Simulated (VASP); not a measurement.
These are vdW-DF2, VASP's PBE PAW potentials (set 64) (plane waves; VASP 6.6.1) values and carry that method's errors.

The input files of a VASP run:

**INCAR**
```
AGGAC=0.0
ALGO=Normal
EDIFF=1E-7
ENCUT=520
GGA=ML
ISIF=2
ISMEAR=1
LASPH=.True.
LCHARG=.False.
LMAXMIX=4
LREAL=.False.
LUSE_VDW=.True.
LWAVE=.False.
NELM=100
PREC=Accurate
SIGMA=0.1
SYSTEM=ZrN
ZAB_VDW=-1.8867
```

### KPOINTS
```
Automatic mesh
0
Gamma
13 13 13
0 0 0
```

### POSCAR
```
ZrN
1
    0.0000000000     2.3189939189     2.3189939189
    2.3189939189     0.0000000000     2.3189939189
    2.3189939189     2.3189939189     0.0000000000
Zr N
1 1
Direct
  0.0000000000   0.0000000000   0.0000000000
  0.5000000000   0.5000000000   0.5000000000
```

POTCAR, in this order: Zr_sv N (PBE.64 set). Program: vasp_std.

**Question.** What will the output report for the number of irreducible k-points (NKPTS), largest plane-wave count, number of space-group operations, FFT grid (NGX, NGY, NGZ)?

**Answer.** 
```
Item                                          Result
--------------------------------------  ------------
number of irreducible k-points (NKPTS)            84
largest plane-wave count                         686
number of space-group operations                  48
FFT grid (NGX, NGY, NGZ)                24 × 24 × 24
```

The compound is ZrN in the rock salt structure. This cell is one point of a volume scan, at 0.97 of the reference volume. The electron count is odd and the run is not spin-polarised, which forces a metal.
